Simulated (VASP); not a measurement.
# Band-edge properties of AsP, part 2 of 3

Wanted: where the band edges of AsP lie, how heavy the carriers are and how strain moves the gap. The cell is generated by rule, not measured, and may not be a known phase.

VASP 6.6.1, plane waves and PAW; the level of theory is named at each step.

So far. Step 3 (Bands on a dense mesh): At -4.2 GPa the cell is away from the equilibrium volume of this level: left free, it would shrink.

The structure was built from a prototype and need not be the compound's stable phase.

### 4. Bands with spin-orbit coupling

This step: PBE, spin-orbit coupling; plane waves and PAW (As, P); invented cell (VASP 6.6.1).

Spin-orbit coupling can split and shift the band edges, more so for heavy elements, so the bands are solved again with spinors.

INCAR reads:

```
SYSTEM = AsP
PREC = Accurate
ENCUT = 400
EDIFF = 1E-06
NELM = 100
ISMEAR = 0
SIGMA = 0.02
LREAL = .FALSE.
ALGO = Normal
GGA = PE
LNONCOLLINEAR = .TRUE.
MAGMOM = 0 0 0 0 0 0
NBANDS = 22
GGA_COMPAT = .FALSE.
LASPH = .TRUE.
LSORBIT = .TRUE.
LORBIT = 11
LWAVE = .FALSE.
LCHARG = .FALSE.
KPAR = 4
ISIF = 2
```

POSCAR reads:

```
AsP
1.0
    0.0000000000      2.6500000000      2.6500000000
    2.6500000000      0.0000000000      2.6500000000
    2.6500000000      2.6500000000      0.0000000000
As P
1 1
Direct
    0.0000000000      0.0000000000      0.0000000000
    0.5000000000      0.5000000000      0.5000000000
```

KPOINTS reads:

```
Automatic mesh
0
Gamma
10 10 10
0 0 0
```

KPOINTS_OPT reads:

```
Line mode
16
Line-mode
Reciprocal
  0.00000000   0.00000000   0.00000000 GAMMA
  0.50000000   0.00000000   0.50000000 X

  0.50000000   0.00000000   0.50000000 X
  0.50000000   0.25000000   0.75000000 W

  0.50000000   0.25000000   0.75000000 W
  0.37500000   0.37500000   0.75000000 K

  0.37500000   0.37500000   0.75000000 K
  0.00000000   0.00000000   0.00000000 GAMMA

  0.00000000   0.00000000   0.00000000 GAMMA
  0.50000000   0.50000000   0.50000000 L

  0.50000000   0.50000000   0.50000000 L
  0.62500000   0.25000000   0.62500000 U

  0.62500000   0.25000000   0.62500000 U
  0.50000000   0.25000000   0.75000000 W

  0.50000000   0.25000000   0.75000000 W
  0.50000000   0.50000000   0.50000000 L

  0.50000000   0.50000000   0.50000000 L
  0.37500000   0.37500000   0.75000000 K

  0.62500000   0.25000000   0.62500000 U
  0.50000000   0.00000000   0.50000000 X
```

PAW data sets: As and P (PBE family, release 64).

Launch:

```sh
> mpirun -np 4 vasp_ncl
```

Log:

```text
[... set-up lines as in an earlier step ...]
 entering main loop
       N       E                     dE             d eps       ncg     rms          rms(c)
DAV:   1     0.220295795678E+02    0.22030E+02   -0.35012E+03  2068   0.635E+02
DAV:   2    -0.831911275980E+01   -0.30349E+02   -0.29065E+02  2802   0.122E+02
DAV:   3    -0.971651461382E+01   -0.13974E+01   -0.13762E+01  2654   0.229E+01
DAV:   4    -0.972602613469E+01   -0.95115E-02   -0.95065E-02  2504   0.230E+00
DAV:   5    -0.972610858960E+01   -0.82455E-04   -0.82451E-04  2578   0.209E-01    0.392E+00
DAV:   6    -0.970102516436E+01    0.25083E-01   -0.76438E-02  2362   0.150E+00    0.236E+00
DAV:   7    -0.970509832306E+01   -0.40732E-02   -0.12106E-02  2410   0.716E-01    0.103E+00
DAV:   8    -0.970654338700E+01   -0.14451E-02   -0.13254E-03  2374   0.275E-01    0.122E-01
DAV:   9    -0.970657408362E+01   -0.30697E-04   -0.11070E-04  2474   0.721E-02    0.863E-02
DAV:  10    -0.970660976264E+01   -0.35679E-04   -0.51905E-05  2374   0.444E-02    0.279E-02
DAV:  11    -0.970661663101E+01   -0.68684E-05   -0.16622E-05  2376   0.267E-02    0.663E-03
DAV:  12    -0.970661702189E+01   -0.39089E-06   -0.17122E-06  2334   0.835E-03
   1 F= -.97066170E+01 E0= -.97063923E+01  d E =-.449526E-03  mag=    -0.0000     0.0000     0.0000
 Start KPOINTS_OPT (optional k-point list driver)
k-point batch [1-47\160]
       N       E                     dE             ncg
DAV:   1     0.145536092322E+04   -0.11305E+05     2068
DAV:   2     0.638301807050E+02   -0.13915E+04     2876
DAV:   3     0.749118794979E+01   -0.56339E+02     2604
DAV:   4     0.711080972348E+01   -0.38038E+00     2664
DAV:   5     0.710757009129E+01   -0.32396E-02     2648
DAV:   6     0.710752680243E+01   -0.43289E-04     2740
DAV:   7     0.710752618097E+01   -0.62146E-06     2270
[...]
k-point batch [142-160\160]
       N       E                     dE             ncg
DAV:   1     0.881637182142E+04   -0.57201E+04      836
DAV:   2     0.825139160568E+04   -0.56498E+03     1222
DAV:   3     0.823189313800E+04   -0.19498E+02     1068
DAV:   4     0.823178555591E+04   -0.10758E+00     1058
DAV:   5     0.823178461292E+04   -0.94299E-03     1050
DAV:   6     0.823178460004E+04   -0.12879E-04     1082
DAV:   7     0.823178459987E+04   -0.17420E-06      892
```

It took 98 s on 4 MPI ranks of AMD EPYC 7R43, shared host; peak memory 0.89 GiB.

Parts of OUTCAR (step 4):

```text
The static configuration has the point symmetry O_h .

 Found     47 irreducible k-points:

   k-points           NKPTS =     47   k-points in BZ     NKDIM =     47   number of bands    NBANDS=     22

   NELECT =      10.0000    total number of electrons

 E-fermi :   6.5581

 k-point     1 :       0.0000    0.0000    0.0000
  band No.  band energies     occupation
    ...
      6       4.5176      1.00000
      7       4.7153      1.00000
      8       4.7153      1.00000
      9       4.7153      1.00000
     10       4.7153      1.00000
     11      10.5116      0.00000
     12      10.5116      0.00000
     13      10.8072      0.00000
     14      10.8072      0.00000
     15      10.8072      0.00000
    ...

 k-point     2 :       0.1000    0.0000    0.0000
  band No.  band energies     occupation
    ...
      6       4.5796      1.00000
      7       4.7202      1.00000
      8       4.7202      1.00000
      9       5.1970      1.00000
     10       5.1970      1.00000
     11       9.8445      0.00000
     12       9.8445      0.00000
     13      10.0394      0.00000
     14      10.0394      0.00000
     15      10.3492      0.00000
    ...

  Total       -1.0550793     -1.0550793     -1.0550793      0.0000000      0.0000000     -0.0000000
  in kB      -45.4180043    -45.4180043    -45.4180043      0.0000000      0.0000000     -0.0000000
  external PRESSURE =     -45.4180043 kB  Pullay stress =       0.0000000 kB

 POSITION                                       TOTAL-FORCE (eV/Angst)
 -----------------------------------------------------------------------------------
      0.00000      0.00000      0.00000        -0.000000      0.000000      0.000000
      2.65000      2.65000      2.65000         0.000000     -0.000000     -0.000000
 -----------------------------------------------------------------------------------
    total drift:                               -0.000000     -0.000000     -0.000000

  FREE ENERGIE OF THE ION-ELECTRON SYSTEM (eV)
  ---------------------------------------------------
  free  energy   TOTEN  =        -9.7066170219 eV

  energy  without entropy=       -9.7061674958  energy(sigma->0) =       -9.70639226

 Spin-Orbit-Coupling matrix elements
 Ion:    1  E_soc:     -0.0250085
 Ion:    2  E_soc:     -0.0010090

 total charge
# of ion       s       p       d       tot
------------------------------------------
    1        1.299   1.272   0.064   2.635
    2        1.099   1.278   0.000   2.377
--------------------------------------------------
tot          2.398   2.550   0.064   5.011

 magnetization (x)
# of ion       s       p       d       tot
------------------------------------------
    1        0.000  -0.000  -0.000  -0.000
    2        0.000  -0.000   0.000  -0.000
--------------------------------------------------
tot          0.000  -0.000  -0.000  -0.000

 magnetization (y)
# of ion       s       p       d       tot
------------------------------------------
    1        0.000  -0.000  -0.000  -0.000
    2        0.000   0.000   0.000   0.000
--------------------------------------------------
tot          0.000   0.000  -0.000   0.000

 magnetization (z)
# of ion       s       p       d       tot
------------------------------------------
    1        0.000   0.000  -0.000  -0.000
    2       -0.000  -0.000   0.000  -0.000
--------------------------------------------------
tot         -0.000  -0.000  -0.000  -0.000

[... 7 parts as in an earlier step ...]

[... 5 further parts left out ...]
```

LASPH is switched on together with spin-orbit coupling, so the change from the scalar run holds both.

Numbers from this step:

```
SCF cycles              : 12
bands                   : 22
irreducible k-points    : 47
free energy (TOTEN)     : -9.707 eV
energy at zero smearing : -9.706 eV
Fermi energy            : 6.558 eV
pressure                : -4.542 GPa
```

The spin moment in the PAW sphere vanishes on all atoms.

On-site spin-orbit energy by atom:

| atom | on-site spin-orbit energy (eV) |
| --- | --- |
| As1 | -0.0250 |
| P2 | -0.0010 |

The electronic bands at the labelled points (eV, zero at the Fermi level; # counts the bands kept):

| point | #7 | #8 | #9 | #10 | #11 | #12 | #13 | #14 |
| --- | --- | --- | --- | --- | --- | --- | --- | --- |
| Γ | -1.84 | -1.84 | 3.95 | 3.95 | 4.25 | 4.25 | 4.25 | 4.25 |
| 0.53 of the way | -2.95 | -2.95 | 3.29 | 3.29 | 3.44 | 3.44 | 5.03 | 5.03 |
| X | -4.30 | -4.30 | 2.28 | 2.28 | 6.21 | 6.21 | 6.45 | 6.45 |
| 0.53 of the way | -2.62 | -2.62 | 3.58 | 3.58 | 3.65 | 3.65 | 6.60 | 6.60 |
| W | 0.07 | 0.07 | 0.45 | 0.45 | 6.26 | 6.26 | 6.28 | 6.28 |
| 0.53 of the way | -1.67 | -1.67 | 2.19 | 2.19 | 5.01 | 5.01 | 6.08 | 6.08 |
| K | -3.16 | -3.16 | 3.57 | 3.57 | 4.44 | 4.44 | 4.99 | 4.99 |
| 0.47 of the way | -0.25 | -0.25 | 0.00 | 0.00 | 1.18 | 1.18 | 5.17 | 5.17 |
| Γ | -1.84 | -1.84 | 3.95 | 3.95 | 4.25 | 4.25 | 4.25 | 4.25 |
| 0.47 of the way | -0.52 | -0.52 | 1.62 | 1.62 | 1.76 | 1.76 | 2.62 | 2.62 |
| L | -0.85 | -0.85 | -0.64 | -0.64 | 0.51 | 0.51 | 0.67 | 0.67 |
| 0.47 of the way | -1.84 | -1.84 | 1.30 | 1.30 | 2.48 | 2.48 | 4.00 | 4.00 |
| U | -3.16 | -3.16 | 3.57 | 3.57 | 4.44 | 4.44 | 4.99 | 4.99 |
| 0.53 of the way | -1.42 | -1.42 | 1.94 | 1.94 | 5.13 | 5.13 | 6.29 | 6.29 |
| W | 0.07 | 0.07 | 0.45 | 0.45 | 6.26 | 6.26 | 6.28 | 6.28 |
| 0.47 of the way | -0.22 | -0.22 | 0.07 | 0.07 | 4.52 | 4.52 | 4.71 | 4.71 |
| L | -0.85 | -0.85 | -0.64 | -0.64 | 0.51 | 0.51 | 0.67 | 0.67 |
| 0.47 of the way | -1.84 | -1.84 | 1.30 | 1.30 | 2.48 | 2.48 | 4.00 | 4.00 |
| K | -3.16 | -3.16 | 3.57 | 3.57 | 4.44 | 4.44 | 4.99 | 4.99 |
| jump to U | -3.16 | -3.16 | 3.57 | 3.57 | 4.44 | 4.44 | 4.99 | 4.99 |
| 0.53 of the way | -3.99 | -3.99 | 2.85 | 2.85 | 5.38 | 5.38 | 5.92 | 5.92 |
| X | -4.30 | -4.30 | 2.28 | 2.28 | 6.21 | 6.21 | 6.45 | 6.45 |

Of the projections kept (As, P), the largest for each band there; the rest of the weight can lie on other orbitals:

| point | #7 | #8 | #9 | #10 | #11 | #12 | #13 | #14 |
| --- | --- | --- | --- | --- | --- | --- | --- | --- |
| Γ | P 0.54 | P 0.54 | As 0.57 | As 0.57 | As 0.59 | As 0.59 | As 0.59 | As 0.59 |
| X | As 0.51 | As 0.51 | As 1.00 | As 1.00 | As 0.52 | As 0.52 | As 0.53 | As 0.53 |
| W | P 0.80 | P 0.80 | As 0.85 | As 0.85 | P 0.72 | P 0.72 | P 0.72 | P 0.72 |
| K | As 0.51 | As 0.51 | As 0.56 | As 0.56 | P 0.68 | P 0.68 | As 0.82 | As 0.82 |
| Γ | P 0.54 | P 0.54 | As 0.57 | As 0.57 | As 0.59 | As 0.59 | As 0.59 | As 0.59 |
| L | As 1.00 | As 1.00 | As 1.00 | As 1.00 | P 0.52 | P 0.52 | As 0.54 | As 0.54 |

### 5. Orbitals for bands with HSE06

This step: PBE; plane waves and PAW (As, P); invented cell (VASP 6.6.1).

The hybrid starts from PBE orbitals, which saves many expensive cycles.

INCAR reads:

```
SYSTEM = AsP
PREC = Accurate
ENCUT = 400
EDIFF = 1E-05
NELM = 100
ISMEAR = 0
SIGMA = 0.02
LREAL = .FALSE.
ALGO = Normal
GGA = PE
NBANDS = 11
LORBIT = 11
LWAVE = .TRUE.
LCHARG = .FALSE.
KPAR = 4
```

POSCAR is that of step 4.

KPOINTS reads:

```
Automatic mesh
0
Gamma
6 6 6
0 0 0
```

Launch:

```sh
> mpirun -np 4 vasp_std
```

Log:

```text
[... set-up lines as in an earlier step ...]
 entering main loop
       N       E                     dE             d eps       ncg     rms          rms(c)
DAV:   1     0.138246317681E+02    0.13825E+02   -0.38079E+03   352   0.629E+02
DAV:   2    -0.884299394633E+01   -0.22668E+02   -0.21979E+02   497   0.103E+02
DAV:   3    -0.966911707764E+01   -0.82612E+00   -0.81475E+00   440   0.174E+01
DAV:   4    -0.967429105731E+01   -0.51740E-02   -0.51732E-02   442   0.163E+00
DAV:   5    -0.967432532553E+01   -0.34268E-04   -0.34267E-04   420   0.124E-01    0.403E+00
DAV:   6    -0.963245414667E+01    0.41871E-01   -0.22703E-01   388   0.174E+00    0.242E+00
DAV:   7    -0.963646510806E+01   -0.40110E-02   -0.20715E-02   421   0.843E-01    0.102E+00
DAV:   8    -0.963762221937E+01   -0.11571E-02   -0.26795E-03   406   0.285E-01    0.625E-02
DAV:   9    -0.963765758169E+01   -0.35362E-04   -0.36363E-04   440   0.981E-02    0.558E-02
DAV:  10    -0.963768068627E+01   -0.23105E-04   -0.55715E-05   400   0.525E-02    0.180E-02
DAV:  11    -0.963768011848E+01    0.56779E-06   -0.77344E-06   230   0.109E-02
   1 F= -.96376801E+01 E0= -.96373944E+01  d E =-.571359E-03
 writing wavefunctions
```

The job ended after 5 s (4 MPI ranks; peak memory 0.4 GiB).

From OUTCAR (step 5):

```text
   k-points           NKPTS =     16   k-points in BZ     NKDIM =     16   number of bands    NBANDS=     11

   NELECT =      10.0000    total number of electrons

 E-fermi :   6.6971

 k-point     1 :       0.0000    0.0000    0.0000
  band No.  band energies     occupation
      1      -8.3436      2.00000
      2       2.3384      2.00000
      3       4.6581      2.00000
      4       4.6581      2.00000
      5       4.6581      2.00000
      6      10.7061      0.00000
      7      10.7061      0.00000
      8      10.7061      0.00000
      9      12.1397      0.00000
     10      12.1397      0.00000
    ...

  Total       -0.8308097     -0.8308097     -0.8308097     -0.0000000      0.0000000     -0.0000000
  in kB      -35.7638709    -35.7638709    -35.7638709     -0.0000000      0.0000000     -0.0000000
  external PRESSURE =     -35.7638709 kB  Pullay stress =       0.0000000 kB

 POSITION                                       TOTAL-FORCE (eV/Angst)
 -----------------------------------------------------------------------------------
      0.00000      0.00000      0.00000         0.000000      0.000000      0.000000
      2.65000      2.65000      2.65000        -0.000000     -0.000000     -0.000000
 -----------------------------------------------------------------------------------
    total drift:                                0.000000     -0.000000     -0.000000

  FREE ENERGIE OF THE ION-ELECTRON SYSTEM (eV)
  ---------------------------------------------------
  free  energy   TOTEN  =        -9.6376801185 eV

  energy  without entropy=       -9.6371087593  energy(sigma->0) =       -9.63739444

[... 6 parts as in an earlier step ...]

[... 10 further parts left out ...]
```

The k-mesh is coarse for a metal.

This step gave:

| Item | Value |
| --- | --- |
| SCF cycles | 11 |
| bands | 11 |
| irreducible k-points | 16 |
| free energy (TOTEN) | -9.638 eV |
| energy at zero smearing | -9.637 eV |
| Fermi energy | 6.697 eV |
| pressure | -3.576 GPa |

The run ends at a pressure of -3.58 GPa.

[end of part 2 of 3]

[Lines on the potential files, build, host, timing and source positions are cut from VASP's logs without a mark.]

[Logs are printed without paths, hosts, clocks, repeated set-up lines and the standing remarks that a program may print on its own settings, such as how far it seeks lower states.]

[Hosts, paths, dates, database ids (printed as entryN), source tags and the programs' standing remarks are cut or masked in the printed files.]

[In band tables of VASP the shares of atoms and orbitals are scaled to a sum of 1 inside the atoms' spheres.]
